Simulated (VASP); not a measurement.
Output of a VASP run:

**OSZICAR**
```
...
DAV:  16    -0.860957167301E+01   -0.23496E-04   -0.61787E-06   328   0.448E-03    0.231E-03
DAV:  17    -0.860959099210E+01   -0.19319E-04   -0.99441E-06   308   0.471E-03    0.126E-03
DAV:  18    -0.860960336682E+01   -0.12375E-04   -0.41309E-06   324   0.311E-03    0.857E-04
DAV:  19    -0.860962174271E+01   -0.18376E-04   -0.25613E-06   322   0.239E-03    0.480E-04
DAV:  20    -0.860962874976E+01   -0.70071E-05   -0.53677E-07   292   0.180E-03
   1 F= -.86096287E+01 E0= -.86069773E+01  d E =-.860963E+01
       N       E                     dE             d eps       ncg     rms          rms(c)
DAV:   1    -0.860981262198E+01   -0.19088E-03   -0.22276E-02   456   0.439E-01    0.195E-02
DAV:   2    -0.860986002689E+01   -0.47405E-04   -0.51356E-04   488   0.781E-02    0.833E-03
DAV:   3    -0.860986314645E+01   -0.31196E-05   -0.40078E-05   472   0.149E-02    0.542E-03
DAV:   4    -0.860986313550E+01    0.10942E-07   -0.92590E-07   270   0.344E-03
   2 F= -.86098631E+01 E0= -.86072047E+01  d E =-.234386E-03
       N       E                     dE             d eps       ncg     rms          rms(c)
DAV:   1    -0.861008870875E+01   -0.22556E-03   -0.19987E-01   444   0.131E+00    0.575E-02
DAV:   2    -0.861051022003E+01   -0.42151E-03   -0.45914E-03   458   0.234E-01    0.255E-02
DAV:   3    -0.861053684081E+01   -0.26621E-04   -0.36811E-04   640   0.445E-02    0.168E-02
DAV:   4    -0.861053513920E+01    0.17016E-05   -0.28892E-06   282   0.724E-03
   3 F= -.86105351E+01 E0= -.86078549E+01  d E =-.906389E-03
       N       E                     dE             d eps       ncg     rms          rms(c)
DAV:   1    -0.861003665353E+01    0.50019E-03   -0.79854E-01   432   0.263E+00    0.114E-01
DAV:   2    -0.861171722752E+01   -0.16806E-02   -0.18293E-02   452   0.467E-01    0.518E-02
DAV:   3    -0.861182078986E+01   -0.10356E-03   -0.14534E-03   648   0.882E-02    0.340E-02
DAV:   4    -0.861181453460E+01    0.62553E-05   -0.14366E-05   338   0.147E-02
   4 F= -.86118145E+01 E0= -.86090905E+01  d E =-.218578E-02
       N       E                     dE             d eps       ncg     rms          rms(c)
DAV:   1    -0.860694520306E+01    0.48756E-02   -0.31987E+00   432   0.525E+00    0.223E-01
DAV:   2    -0.861374115565E+01   -0.67960E-02   -0.73612E-02   452   0.933E-01    0.107E-01
DAV:   3    -0.861414544709E+01   -0.40429E-03   -0.58412E-03   690   0.177E-01    0.708E-02
DAV:   4    -0.861412476166E+01    0.20685E-04   -0.63569E-05   474   0.302E-02    0.526E-02
DAV:   5    -0.861410097374E+01    0.23788E-04   -0.47161E-05   426   0.285E-02    0.280E-02
DAV:   6    -0.861410017343E+01    0.80031E-06   -0.12152E-05   314   0.113E-02
   5 F= -.86141002E+01 E0= -.86112982E+01  d E =-.447142E-02
       N       E                     dE             d eps       ncg     rms          rms(c)
DAV:   1    -0.858832656326E+01    0.25774E-01   -0.12824E+01   432   0.105E+01    0.476E-01
DAV:   2    -0.861608424890E+01   -0.27758E-01   -0.30326E-01   452   0.187E+00    0.205E-01
DAV:   3    -0.861780645776E+01   -0.17222E-02   -0.24414E-02   682   0.358E-01    0.133E-01
DAV:   4    -0.861773418259E+01    0.72275E-04   -0.29181E-04   488   0.626E-02    0.984E-02
DAV:   5    -0.861765145066E+01    0.82732E-04   -0.15315E-04   498   0.510E-02    0.553E-02
DAV:   6    -0.861764333775E+01    0.81129E-05   -0.56294E-05   446   0.249E-02
   6 F= -.86176433E+01 E0= -.86146591E+01  d E =-.801459E-02
```

OUTCAR:
```
------------------------ aborting loop because EDIFF is reached ----------------------------------------
  FORCE on cell =-STRESS in cart. coord.  units (eV):
  Direction    XX          YY          ZZ          XY          YZ          ZX
  --------------------------------------------------------------------------------------
  Total       -0.7221966     -0.7221967      0.0526301     -0.0000001      0.0000000      0.0000000
  in kB       -0.6604977     -0.6604977      0.0481338     -0.0000000      0.0000000      0.0000000
  external PRESSURE =      -0.4242872 kB  Pullay stress =       0.0000000 kB
  volume of cell :     1751.84
      direct lattice vectors                 reciprocal lattice vectors
     8.021966082  0.000000000  0.000000000     0.124657720  0.071971157  0.000000000
    -4.010982539  6.947226569  0.000000000     0.000000000  0.143942333  0.000000000
     0.000000000  0.000000000 31.434201614     0.000000000  0.000000000  0.031812483
 POSITION                                       TOTAL-FORCE (eV/Angst)
 -----------------------------------------------------------------------------------
      8.02197      0.00000      8.39640        -0.000000     -0.000000      0.008013
      4.01099      2.31574      9.95889        -0.000000     -0.000000     -0.001649
     -0.00000      4.63149     11.53141         0.000000     -0.000000     -0.018576
      4.01098      6.94723     13.26514        -0.000000     -0.000000      0.002671
      4.01099      2.31574     14.91219         0.000000     -0.000000      0.006740
     -0.00000      4.63149     16.52202        -0.000000      0.000000     -0.006740
      8.02197      0.00000     18.16907        -0.000000      0.000000     -0.002671
      4.01099      2.31574     19.90279        -0.000000      0.000000      0.018576
     -0.00000      4.63149     21.47531         0.000000      0.000000      0.001649
      4.01098      6.94723     23.03780        -0.000000      0.000000     -0.008013
 -----------------------------------------------------------------------------------
    total drift:                                0.000000      0.000000      0.000000
  FREE ENERGIE OF THE ION-ELECTRON SYSTEM (eV)
  ---------------------------------------------------
  free  energy   TOTEN  =        -8.6176433378 eV

  energy  without entropy=       -8.6086906024  energy(sigma->0) =       -8.61465909

 reached required accuracy - stopping structural energy minimisation
```
(Selected blocks of OUTCAR.)

File POSCAR:
```
Rb(111) slab
1
    8.0219660816    -0.0000000000     0.0000000000
   -4.0109825388     6.9472265695     0.0000000000
   -0.0000000000     0.0000000000    31.4342016144
Rb
10
Direct
  0.0000000000   0.0000000000   0.2655850000
  0.6666670000   0.3333330000   0.3176770000
  0.3333330000   0.6666670000   0.3697690000
  0.0000000000   0.0000000000   0.4218620000
  0.6666670000   0.3333330000   0.4739540000
  0.3333330000   0.6666670000   0.5260460000
  0.0000000000   0.0000000000   0.5781380000
  0.6666670000   0.3333330000   0.6302310000
  0.3333330000   0.6666670000   0.6823230000
  0.0000000000   0.0000000000   0.7344150000
```

Q: Reconstruct the remaining input files.

A: Several could match; the one computed here: the input of the run itself, PBE GGA, plane waves, VASP's PBE PAW potentials (set 64).

**INCAR**
```
! general
SYSTEM  = Rb(111) slab
PREC    = Normal
ENCUT   = 400
LREAL   = F
LASPH   = T

! electronic loop
EDIFF   = 1E-5
NELM    = 100
NELMIN  = 4
ALGO    = Normal
LMAXMIX = 4

! smearing
ISMEAR  = 1
SIGMA   = 0.1

! functional
GGA     = PE

! ions
IBRION  = 2
NSW     = 50
ISIF    = 2
EDIFFG  = -0.03

! output
LWAVE   = T
LCHARG  = F

! other
LDIPOL  = T
IDIPOL  = 3
DIPOL   = 0.5 0.5 0.5
```

**KPOINTS**
```
Automatic
0
G
  4 4 1
```

POTCAR, in this order: Rb_sv (PBE.64 set). Program: vasp_std.

The cell is a thin slab with vacuum, built from Rb (bcc): (111) face.
